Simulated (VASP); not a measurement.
These are B3LYP hybrid, VASP's PBE PAW potentials (set 64) (plane waves; VASP) values and carry that method's errors.

A VASP calculation is set up with these files.

INCAR:
```
SYSTEM = PtSe2
PREC = Accurate; ENCUT = 300; LREAL = .False.
LASPH = .True.; ISYM = 3
EDIFF = 1E-6; NELM = 100; ALGO = Normal
LMAXMIX = 6
ISMEAR = 0; SIGMA = 0.01
GGA = B3; AGGAC = 0.81; AGGAX = 0.72
ALDAC = 0.19; LHFCALC = .True.; AEXX = 0.2
HFRCUT = -1; PRECFOCK = Fast
ISIF = 2
LWAVE = .False.; LCHARG = .False.
```

### POSCAR
```
PtSe2
1
    3.6347860000     0.0000000000     0.0000000000
   -1.8173930000     3.1478170000     0.0000000000
    0.0000000000     0.0000000000     5.6908640000
Pt Se
1 2
Direct
  0.0000000000   0.0000000000   0.0000000000
  0.6666670000   0.3333330000   0.7746100000
  0.3333330000   0.6666670000   0.2253900000
```

### KPOINTS
```
Automatic mesh
0
gamma
  6 6 3
0 0 0
```

POTCAR, in this order: Pt Se (PBE.64 set). Program: vasp_std.

Output

File OSZICAR:
```
       N       E                     dE             d eps       ncg     rms          rms(c)
DAV:   1    -0.359378071460E+04   -0.35938E+04   -0.76018E+03   542   0.808E+02
DAV:   2    -0.368757138761E+04   -0.93791E+02   -0.91624E+02   671   0.189E+02
DAV:   3    -0.369073455074E+04   -0.31632E+01   -0.31565E+01   629   0.382E+01
DAV:   4    -0.369075789243E+04   -0.23342E-01   -0.23337E-01   664   0.358E+00
DAV:   5    -0.165229450562E+02    0.36742E+04   -0.96866E+00   510   0.324E+01    0.143E+01
DAV:   6    -0.157910566094E+02    0.73189E+00   -0.12029E+00   524   0.144E+01    0.833E+00
DAV:   7    -0.158361436102E+02   -0.45087E-01   -0.42281E-01   608   0.522E+00    0.479E+00
DAV:   8    -0.157941180693E+02    0.42026E-01   -0.64418E-02   566   0.299E+00    0.263E+00
DAV:   9    -0.157903340468E+02    0.37840E-02   -0.19307E-02   615   0.108E+00    0.156E+00
DAV:  10    -0.157874291749E+02    0.29049E-02   -0.32837E-03   615   0.693E-01    0.922E-01
DAV:  11    -0.157867485856E+02    0.68059E-03   -0.89655E-04   650   0.278E-01    0.543E-01
DAV:  12    -0.157864790107E+02    0.26957E-03   -0.16067E-04   636   0.113E-01    0.313E-01
DAV:  13    -0.157864024946E+02    0.76516E-04   -0.57460E-05   650   0.577E-02    0.183E-01
DAV:  14    -0.157863793746E+02    0.23120E-04   -0.11113E-05   650   0.321E-02    0.108E-01
DAV:  15    -0.157863731713E+02    0.62033E-05   -0.41343E-06   580   0.177E-02    0.643E-02
DAV:  16    -0.157863719267E+02    0.12446E-05   -0.11931E-06   395   0.824E-03    0.378E-02
DAV:  17    -0.157863719697E+02   -0.42952E-07   -0.53439E-07   325   0.579E-03
   1 F= -.15786372E+02 E0= -.15786372E+02  d E =-.561187E-41
```

File OUTCAR:
```
------------------------ aborting loop because EDIFF is reached ----------------------------------------
  FORCE on cell =-STRESS in cart. coord.  units (eV):
  Direction    XX          YY          ZZ          XY          YZ          ZX
  --------------------------------------------------------------------------------------
  Total        6.0554423      6.0554423      4.3479736     -0.0000000      0.0000000      0.0000000
  in kB      149.0012544    149.0012532    106.9869855     -0.0000000      0.0000000      0.0000000
  external PRESSURE =     134.9964977 kB  Pullay stress =       0.0000000 kB
  volume of cell :       65.11
      direct lattice vectors                 reciprocal lattice vectors
     3.634786000  0.000000000  0.000000000     0.275119361  0.158840238  0.000000000
    -1.817393000  3.147817000  0.000000000     0.000000000  0.317680475  0.000000000
     0.000000000  0.000000000  5.690864000     0.000000000  0.000000000  0.175720242
 POSITION                                       TOTAL-FORCE (eV/Angst)
 -----------------------------------------------------------------------------------
      0.00000      0.00000      0.00000        -0.000000      0.000000      0.000000
      1.81739      1.04927      4.40820         0.000000     -0.000000     -1.291177
     -0.00000      2.09855      1.28266        -0.000000      0.000000      1.291177
 -----------------------------------------------------------------------------------
    total drift:                               -0.000000     -0.000001     -0.000001
  FREE ENERGIE OF THE ION-ELECTRON SYSTEM (eV)
  ---------------------------------------------------
  free  energy   TOTEN  =       -15.7863719697 eV

  energy  without entropy=      -15.7863719697  energy(sigma->0) =      -15.78637197

  exchange ACFDT corr.  =         0.00000000  see jH, gK, PRB 81, 115126
```
(Selected blocks of OUTCAR.)

### OUTCAR
```
 val. band max:        5.0373874552   @ k =   0.0000   0.0000   0.0000

 cond. band min:       6.6971261395   @ k =   0.0000   0.3333   0.3333


 Fermi energy:         5.1296501368

 k-point     1 :       0.0000    0.0000    0.0000
  band No.  band energies     occupation
      1     -11.5321      2.00000
      2      -8.9844      2.00000
      3      -2.3633      2.00000
      4      -1.8379      2.00000
      5      -1.8379      2.00000
      6       0.4615      2.00000
      7       0.4615      2.00000
      8       2.2036      2.00000
      9       4.3953      2.00000
     10       4.3954      2.00000
     11       5.0374      2.00000
     12       8.4364      0.00000
     13       8.4365      0.00000
     14      11.0285      0.00000
     15      11.0421      0.00000

 k-point     2 :       0.1667    0.0000    0.0000
  band No.  band energies     occupation
      1     -11.1778      2.00000
      2      -9.0620      2.00000
      3      -2.0089      2.00000
      4      -1.7372      2.00000
      5      -1.6206      2.00000
      6       0.0596      2.00000
      7       0.2799      2.00000
      8       1.7254      2.00000
      9       3.5294      2.00000
     10       4.1552      2.00000
     11       4.9026      2.00000
     12       7.3690      0.00000
     13       8.2661      0.00000
     14      12.1694      0.00000
     15      12.5705      0.00000

 k-point     3 :       0.3333    0.0000    0.0000
  band No.  band energies     occupation
      1     -10.3067      2.00000
      2      -9.2453      2.00000
      3      -2.0659      2.00000
      4      -1.2906      2.00000
      5      -0.9438      2.00000
      6      -0.7697      2.00000
      7       0.3584      2.00000
      8       1.2697      2.00000
      9       2.4391      2.00000
     10       3.0903      2.00000
     11       3.3428      2.00000
     12       7.5533      0.00000
     13       8.4853      0.00000
     14      11.2241      0.00000
     15      13.0920      0.00000
...
```

At this cut-off the stress carries a Pulay error, which pulls relaxed volumes low.  Unless said otherwise, spin-orbit coupling is left out, though it shifts the bands of the heavy elements here.

The structure comes from a computed database's PtSe2 entry, but its cell was scaled and is under compression here, hence the large stress; how it stands against other phases isn't given here. The cell was not relaxed at this level. The band edges are the extremes on the 6×6×3 mesh; the true ones may lie between its points, which would make the gap smaller. The run is one of a series of settings (AEXX = 0.2, AGGAC = 0.81, AGGAX = 0.72, ALDAC = 0.19, GGA = B3, HFRCUT = -1, ISYM = 3, LHFCALC = .TRUE., PRECFOCK = Fast, KPOINTS 6×6×3 Γ-centred mesh against the base run), some of them coarse on purpose.
